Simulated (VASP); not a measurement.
The input files of a VASP run:

INCAR:
```
SYSTEM = ZrN
PREC = Accurate
ENCUT = 520
EDIFF = 1E-6
NELM = 100
ALGO = Normal
LREAL = .FALSE.
LASPH = .TRUE.
ISMEAR = 1
SIGMA = 0.1
GGA = PE
LMAXMIX = 4
LWAVE = .FALSE.
LCHARG = .FALSE.
ISIF = 2
```

### KPOINTS
```
Automatic mesh
0
Monkhorst-Pack
10 9 5
0 0 0
```

### POSCAR
```
ZrN
1
    0.0000000000     2.3358000000     2.3358000000
    2.3358000000     0.0000000000     2.3358000000
    2.3358000000     2.3358000000     0.0000000000
Zr N
1 1
Direct
  0.0000000000   0.0000000000   0.0000000000
  0.5000000000   0.5000000000   0.5000000000
```

POTCAR, in this order: Zr_sv N (PBE.64 set). Program: vasp_std.

What VASP printed:

### standard output
```
 POSCAR found type information on POSCAR ZrN
 POSCAR found :  2 types and       2 ions
 Reading from existing POTCAR
 Reading from existing POTCAR
 LDA part: xc-table for (Slater+PW92), standard interpolation

 -----------------------------------------------------------------------------
|                                                                             |
|           W    W    AA    RRRRR   N    N  II  N    N   GGGG   !!!           |
|           W    W   A  A   R    R  NN   N  II  NN   N  G    G  !!!           |
|           W    W  A    A  R    R  N N  N  II  N N  N  G       !!!           |
|           W WW W  AAAAAA  RRRRR   N  N N  II  N  N N  G  GGG   !            |
|           WW  WW  A    A  R   R   N   NN  II  N   NN  G    G                |
|           W    W  A    A  R    R  N    N  II  N    N   GGGG   !!!           |
|                                                                             |
|     Your reciprocal lattice and k-lattice belong to different lattice       |
|     classes:                                                                |
|                                                                             |
|        The reciprocal lattice is body-centered cubic,                       |
|        whereas your k-lattice is triclinic.                                 |
|                                                                             |
|     Results are often still useful ...                                      |
|                                                                             |
 -----------------------------------------------------------------------------

 POSCAR, INCAR and KPOINTS ok, starting setup
 WAVECAR not read
 entering main loop
       N       E                     dE             d eps       ncg     rms          rms(c)
DAV:   1     0.129003723022E+03    0.12900E+03   -0.94887E+03  5400   0.140E+03
DAV:   2    -0.166930530651E+02   -0.14570E+03   -0.13845E+03  6424   0.366E+02
DAV:   3    -0.235496868492E+02   -0.68566E+01   -0.67298E+01  7436   0.765E+01
DAV:   4    -0.238317519558E+02   -0.28207E+00   -0.28003E+00  7432   0.141E+01
DAV:   5    -0.238371871764E+02   -0.54352E-02   -0.54345E-02  7312   0.177E+00    0.198E+01
DAV:   6    -0.204607349333E+02    0.33765E+01   -0.18538E+01  6580   0.332E+01    0.821E+00
DAV:   7    -0.203604992159E+02    0.10024E+00   -0.13151E+00  7008   0.893E+00    0.557E+00
DAV:   8    -0.203418324538E+02    0.18667E-01   -0.26399E-01  6368   0.453E+00    0.100E+00
DAV:   9    -0.203341528900E+02    0.76796E-02   -0.73325E-02  7132   0.172E+00    0.465E-01
DAV:  10    -0.203335648045E+02    0.58809E-03   -0.55267E-03  6232   0.788E-01    0.206E-01
DAV:  11    -0.203335417145E+02    0.23090E-04   -0.45823E-04  6288   0.229E-01    0.316E-02
DAV:  12    -0.203335381355E+02    0.35790E-05   -0.92792E-06  7280   0.310E-02    0.857E-03
DAV:  13    -0.203335380875E+02    0.48087E-07   -0.57528E-07  3596   0.745E-03
   1 F= -.20333538E+02 E0= -.20333596E+02  d E =0.173951E-03
```

### OUTCAR
```
------------------------ aborting loop because EDIFF is reached ----------------------------------------
  FORCE on cell =-STRESS in cart. coord.  units (eV):
  Direction    XX          YY          ZZ          XY          YZ          ZX
  --------------------------------------------------------------------------------------
  Total       -1.7468232     -1.7468232     -1.7468232     -0.0000000      0.0000000     -0.0000000
  in kB     -109.8051149   -109.8051149   -109.8051149     -0.0000000      0.0000000     -0.0000000
  external PRESSURE =    -109.8051149 kB  Pullay stress =       0.0000000 kB
  volume of cell :       25.49
      direct lattice vectors                 reciprocal lattice vectors
     0.000000000  2.335800000  2.335800000    -0.214059423  0.214059423  0.214059423
     2.335800000  0.000000000  2.335800000     0.214059423 -0.214059423  0.214059423
     2.335800000  2.335800000  0.000000000     0.214059423  0.214059423 -0.214059423
  FREE ENERGIE OF THE ION-ELECTRON SYSTEM (eV)
  ---------------------------------------------------
  free  energy   TOTEN  =       -20.3335380875 eV

  energy  without entropy=      -20.3337120383  energy(sigma->0) =      -20.33359607
```
(Selected blocks of OUTCAR.)

Read the log: what went wrong, and how is it fixed?

The cause: the mesh has unequal divisions along equivalent axes and breaks the lattice's symmetry. The run ends without an error. Against the sound run, the energy per atom (σ→0) falls by 0.005 eV/atom; the pressure falls by 0.07 GPa. To mend it, correct KPOINTS.
File KPOINTS:
```
Automatic mesh
0
Gamma
10 10 10
0 0 0
```
The mended run (PBE GGA, plane waves, VASP's PBE PAW potentials (set 64)) converges, and its OSZICAR ends with
```
   1 F= -.20324297E+02 E0= -.20323995E+02  d E =-.907570E-03
```

The compound is ZrN in the rock salt structure. The cell was not relaxed at this level. The electron count is odd and the run is not spin-polarised, which forces a metal.
